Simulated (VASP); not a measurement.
These are PBE GGA, VASP's PBE PAW potentials (set 64) (plane waves; VASP) values and carry that method's errors.

The input files of a VASP run:

INCAR:
```
SYSTEM = Pd
PREC = Accurate; ENCUT = 400; LREAL = .FALSE.
LASPH = .FALSE.
EDIFF = 1E-6; NELM = 100; ALGO = Normal
LMAXMIX = 4
ISMEAR = 1; SIGMA = 0.1
GGA = PE
ISIF = 2
LWAVE = .FALSE.; LCHARG = .FALSE.
```

POSCAR:
```
Pd
1
    0.0000000000     1.9509360000     1.9695580000
    1.9617100000     0.0000000000     1.9695580000
    1.9617100000     1.9509360000     0.0000000000
Pd
1
Direct
  0.0000000000   0.0000000000   0.0000000000
```

### KPOINTS
```
Automatic
0
gamma
  14 14 14
0 0 0
```

POTCAR, in this order: Pd (PBE.64 set). Program: vasp_std.

The run wrote:

### OSZICAR
```
       N       E                     dE             d eps       ncg     rms          rms(c)
DAV:   1     0.308861583514E+02    0.30886E+02   -0.45029E+03  7912   0.823E+02
DAV:   2    -0.518745905273E+01   -0.36074E+02   -0.34928E+02  8109   0.171E+02
DAV:   3    -0.548562166325E+01   -0.29816E+00   -0.29702E+00  8794   0.179E+01
DAV:   4    -0.548715607944E+01   -0.15344E-02   -0.15343E-02  8767   0.121E+00
DAV:   5    -0.548717562672E+01   -0.19547E-04   -0.19547E-04  8733   0.117E-01    0.729E+00
DAV:   6    -0.521661467323E+01    0.27056E+00   -0.12637E+00  7886   0.106E+01    0.359E+00
DAV:   7    -0.520737623503E+01    0.92384E-02   -0.39386E-03  8353   0.608E-01    0.195E+00
DAV:   8    -0.520368625528E+01    0.36900E-02   -0.10298E-03  8118   0.264E-01    0.382E-02
DAV:   9    -0.520369099917E+01   -0.47439E-05   -0.95539E-06  9860   0.329E-02    0.136E-02
DAV:  10    -0.520369409911E+01   -0.30999E-05   -0.14500E-06  8348   0.130E-02    0.303E-03
DAV:  11    -0.520369387514E+01    0.22397E-06   -0.27217E-08  4161   0.176E-03
   1 F= -.52036939E+01 E0= -.52031050E+01  d E =-.176651E-02
```

File OUTCAR:
```
------------------------ aborting loop because EDIFF is reached ----------------------------------------
  FORCE on cell =-STRESS in cart. coord.  units (eV):
  Direction    XX          YY          ZZ          XY          YZ          ZX
  --------------------------------------------------------------------------------------
  Total        0.2145225      0.2339675      0.1992384     -0.0000000      0.0000000      0.0000000
  in kB       22.7985244     24.8650559     21.1741997     -0.0000000      0.0000000      0.0000000
  external PRESSURE =      22.9459267 kB  Pullay stress =       0.0000000 kB
  volume of cell :       15.08
      direct lattice vectors                 reciprocal lattice vectors
     0.000000000  1.950936000  1.969558000    -0.254879671  0.256287239  0.253864065
     1.961710000  0.000000000  1.969558000     0.254879671 -0.256287239  0.253864065
     1.961710000  1.950936000  0.000000000     0.254879671  0.256287239 -0.253864065
 POSITION                                       TOTAL-FORCE (eV/Angst)
 -----------------------------------------------------------------------------------
      0.00000      0.00000      0.00000         0.000000      0.000000     -0.000000
 -----------------------------------------------------------------------------------
    total drift:                                0.000000     -0.000000     -0.000000
  FREE ENERGIE OF THE ION-ELECTRON SYSTEM (eV)
  ---------------------------------------------------
  free  energy   TOTEN  =        -5.2036938751 eV

  energy  without entropy=       -5.2019273689  energy(sigma->0) =       -5.20310504
```
(Selected blocks of OUTCAR.)

The compound is Pd in the fcc structure. The cell was not relaxed at this level, and its lattice is slightly strained from cubic to face-centred orthorhombic (Fmmm). The run is not spin-polarised. The run is one of a series of settings (LASPH = .FALSE. against the base run), some of them coarse on purpose.
